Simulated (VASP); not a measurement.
Output of a VASP run:

### OUTCAR
```
 ion  position               nearest neighbor table
   1  0.667  0.667  0.667-   2 2.54   2 2.54   2 2.54   3 2.54   3 2.54   3 2.54
   2  0.412  0.412  0.412-   1 2.54   1 2.54   1 2.54
   3  0.255  0.255  0.255-   1 2.54   1 2.54   1 2.54
  LATTYP: Found a trigonal (rhomboedric) cell.
 ALAT       =     7.3288164911
 COS(alpha) =     0.8974072324
 Subroutine PRICEL returns:
 Original cell was already a primitive cell.
 Subroutine GETGRP returns: Found  6 space group operations
The static configuration has the point symmetry C_3v.
The dynamic configuration has the point symmetry C_3v.
 Subroutine INISYM returns: Found  6 space group operations
 Subroutine IBZKPT returns following result:
 Found     32 irreducible k-points:

 Following reciprocal coordinates:
            Coordinates               Weight
  0.000000  0.000000  0.000000      1.000000
  0.166667 -0.000000  0.000000      6.000000
  0.333333  0.000000  0.000000      6.000000
  0.500000  0.000000  0.000000      3.000000
  0.166667  0.166667  0.000000      6.000000
  0.333333  0.166667  0.000000     12.000000
  0.500000  0.166667  0.000000     12.000000
 -0.333333  0.166667  0.000000     12.000000
 -0.166667  0.166667  0.000000      6.000000
  0.333333  0.333333  0.000000      6.000000
  0.500000  0.333333  0.000000     12.000000
 -0.333333  0.333333  0.000000      6.000000
  0.500000  0.500000  0.000000      3.000000
  0.166667  0.166667  0.166667      2.000000
  0.333333  0.166667  0.166667      6.000000
  0.500000  0.166667  0.166667      6.000000
 -0.333333  0.166667  0.166667      6.000000
 -0.166667  0.166667  0.166667      6.000000
  0.333333  0.333333  0.166667      6.000000
  0.500000  0.333333  0.166667     12.000000
 -0.333333  0.333333  0.166667     12.000000
 -0.166667  0.333333  0.166667     12.000000
  0.500000  0.500000  0.166667      6.000000
 -0.333333  0.500000  0.166667     12.000000
 -0.166667  0.500000  0.166667      6.000000
 -0.333333 -0.333333  0.166667      6.000000
  0.333333  0.333333  0.333333      2.000000
  0.500000  0.333333  0.333333      6.000000
 -0.333333  0.333333  0.333333      6.000000
  0.500000  0.500000  0.333333      6.000000
 -0.333333  0.500000  0.333333      6.000000
  0.500000  0.500000  0.500000      1.000000
   k-points           NKPTS =     32   k-points in BZ     NKDIM =     32   number of bands    NBANDS=     17
   number of dos      NEDOS =    301   number of ions     NIONS =      3
   total plane-waves  NPLWV = 110592
   dimension x,y,z NGX =    48 NGY =   48 NGZ =   48
   dimension x,y,z NGXF=    96 NGYF=   96 NGZF=   96
   ions per type =               1   2
   PREC   = accura    normal or accurate (medium, high low for compatibility)
   ISTART =      0    job   : 0-new  1-cont  2-samecut
   ICHARG =      2    charge: 1-file 2-atom 10-const
   ISPIN  =      1    spin polarized calculation?
   LNONCOLLINEAR =      F non collinear calculations
   LSORBIT =      F    spin-orbit coupling
   INIWAV =      1    electr: 0-lowe 1-rand  2-diag
   ENCUT  =  400.0 eV  29.40 Ry    5.42 a.u.  11.95 11.95 11.95*2*pi/ulx,y,z
   NELM   =    100;   NELMIN=  2; NELMDL= -5     # of ELM steps
   EDIFF  = 0.1E-05   stopping-criterion for ELM
   LREAL  =      F    real-space projection
   NLSPLINE    = F    spline interpolate recip. space projectors
   LMAXMIX     =    4 max onsite mixed and CHGCAR
   VOSKOWN=      0    Vosko Wilk Nusair interpolation
   EDIFFG = 0.1E-04   stopping-criterion for IOM
   NSW    =      0    number of steps for IOM
   NBLOCK =      1;   KBLOCK =      1    inner block; outer block
   IBRION =     -1    ionic relax: 0-MD 1-quasi-New 2-CG
   NFREE  =      0    steps in history (QN), initial steepest desc. (CG)
   ISIF   =      2    stress and relaxation
   ISYM   =      2    0-nonsym 1-usesym 2-fastsym
   TEIN   =    0.0    initial temperature
   TEBEG  =    0.0;   TEEND  =   0.0 temperature during run
   SMASS  =  -3.00    Nose mass-parameter (am)
...
```

OSZICAR:
```
       N       E                     dE             d eps       ncg     rms          rms(c)
DAV:   1     0.128998936976E+03    0.12900E+03   -0.13341E+04  1336   0.114E+03
DAV:   2    -0.166521019018E+02   -0.14565E+03   -0.14360E+03  1461   0.280E+02
DAV:   3    -0.209733148801E+02   -0.43212E+01   -0.42965E+01  1293   0.452E+01
DAV:   4    -0.210179003177E+02   -0.44585E-01   -0.44397E-01  1377   0.450E+00
DAV:   5    -0.210182859077E+02   -0.38559E-03   -0.38553E-03  1305   0.397E-01    0.171E+01
DAV:   6    -0.204024630479E+02    0.61582E+00   -0.98906E+00  1187   0.194E+01    0.523E+00
DAV:   7    -0.200850146613E+02    0.31745E+00   -0.45081E+00  1200   0.119E+01    0.425E+00
DAV:   8    -0.199841548477E+02    0.10086E+00   -0.49126E-01  1179   0.456E+00    0.106E+00
DAV:   9    -0.199838411252E+02    0.31372E-03   -0.31689E-02  1259   0.112E+00    0.479E-01
DAV:  10    -0.199832945605E+02    0.54656E-03   -0.76141E-03  1112   0.657E-01    0.749E-02
DAV:  11    -0.199833735173E+02   -0.78957E-04   -0.40599E-04  1269   0.150E-01    0.368E-02
DAV:  12    -0.199834143503E+02   -0.40833E-04   -0.85584E-05  1299   0.644E-02    0.283E-02
DAV:  13    -0.199834298874E+02   -0.15537E-04   -0.35477E-05  1098   0.332E-02    0.742E-03
DAV:  14    -0.199834311487E+02   -0.12613E-05   -0.33135E-06  1314   0.116E-02    0.198E-03
DAV:  15    -0.199834312336E+02   -0.84925E-07   -0.17476E-07   544   0.245E-03
   1 F= -.19983431E+02 E0= -.19983431E+02  d E =-.386694E-18
```

**OUTCAR**
```
------------------------ aborting loop because EDIFF is reached ----------------------------------------
  FORCE on cell =-STRESS in cart. coord.  units (eV):
  Direction    XX          YY          ZZ          XY          YZ          ZX
  --------------------------------------------------------------------------------------
  Total        0.0089227      0.0089227      0.0295763      0.0000000      0.0000000     -0.0000000
  in kB        0.2117438      0.2117439      0.7018757      0.0000000      0.0000000     -0.0000000
  external PRESSURE =       0.3751211 kB  Pullay stress =       0.0000000 kB
  volume of cell :       67.51
      direct lattice vectors                 reciprocal lattice vectors
     1.659881853  0.958333373  7.073750105     0.301226258  0.173913036  0.047122577
    -1.659881853  0.958333373  7.073750105    -0.301226258  0.173913036  0.047122577
     0.000000000 -1.916666746  7.073750105     0.000000000 -0.347826072  0.047122577
  FREE ENERGIE OF THE ION-ELECTRON SYSTEM (eV)
  ---------------------------------------------------
  free  energy   TOTEN  =       -19.9834312336 eV

  energy  without entropy=      -19.9834312336  energy(sigma->0) =      -19.98343123
```
(Selected blocks of OUTCAR.)

**POSCAR**
```
MoSe2
1
    1.6598818529     0.9583333732     7.0737501045
   -1.6598818529     0.9583333732     7.0737501045
    0.0000000000    -1.9166667463     7.0737501045
Mo Se
1 2
Direct
  0.6667881352   0.6667881352   0.6667881352
  0.4121669724   0.4121669724   0.4121669724
  0.2547148923   0.2547148923   0.2547148923
```

### Question
Reconstruct the remaining input files.

### Answer
This is not unique; one that fits is the input of the run itself, PBE GGA, plane waves, VASP's PBE PAW potentials (set 64).

**INCAR**
```
! general
SYSTEM =MoSe2
PREC   =Accurate
ENCUT  =400   ! plane-wave cut-off (eV)
LREAL  =.False.
LASPH  =.True.   ! aspherical one-centre terms

! electronic loop
EDIFF  =1E-6
NELM   =100   ! most electronic steps
ALGO   =Normal
LMAXMIX=4   ! l cut-off of mixed one-centre charges

! smearing
ISMEAR =0
SIGMA  =0.05   ! width (eV)

! functional
GGA    =PE   ! PBE

! output
LWAVE  =.True.
LCHARG =.False.
```

### KPOINTS
```
Automatic mesh
0
Gamma
6 6 6
0 0 0
```

POTCAR, in this order: Mo_sv Se (PBE.64 set). Program: vasp_std.

Without a dispersion term in the relaxation, distances and binding between the weakly bound layers, chains or molecules are unreliable, and so is what depends on them.

The structure comes from a computed database's MoSe2 entry (R3m); how it stands against other phases isn't given here. It was relaxed first.
